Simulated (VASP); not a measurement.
Here is the system:

```
Eu
1.0
   -2.21014     2.21014     2.21014
    2.21014    -2.21014     2.21014
    2.21014     2.21014    -2.21014
Eu
1
Direct
  0.00000   0.00000   0.00000
```

Calculation: PBE GGA, VASP's PBE PAW potentials (set 64) (plane waves; VASP). Settings: 420 eV cut-off, 15×15×15 Γ-centred mesh, Gaussian smearing of 0.20 eV, potentials Eu.

Energy and stress use the plane-wave basis of the starting cell. The run starts ferromagnetic, the only collinear magnetic order that a one-atom cell allows; real europium orders in a spin spiral at low temperature.

Question: The ions, cell shape and volume are relaxed. Which structure does the run end with?

Answer: 
```
Eu
1.0
   -2.16228     2.16228     2.16228
    2.16228    -2.16228     2.16228
    2.16228     2.16228    -2.16228
Eu
1
Direct
  0.00000   0.00000   0.00000
```
Space group Im-3m (229), at a tolerance of 0.03 Å. The cell ends with 7.26 μB, on the sites 6.66 μB.

Question: How do energy and volume change from the first to the last step?

Answer: The energy (σ→0) changes by -9.6 meV/atom and the volume by -6.4 %, in 3 ionic steps.

```
step  E(σ→0) (eV)  max force (eV/Å)  pressure (GPa)  volume (Å³)
----  -----------  ----------------  --------------  -----------
1        -11.4160             0.000           -0.98        43.18
2        -11.4237             0.000           -0.45        41.56
3        -11.4257             0.000           -0.02        40.44
```

The structure comes from a computed database's Eu entry; how it stands against other phases isn't given here. This run relaxes it. Symmetry was kept, so distortions that lower it aren't found. The run is one of a series of settings (EDIFF = 1E-09, EDIFFG = -0.005, ENCUT = 420, IBRION = 2, ISIF = 3, NSW = 50, KPOINTS 15×15×15 Γ-centred mesh against the base run), some of them coarse on purpose.
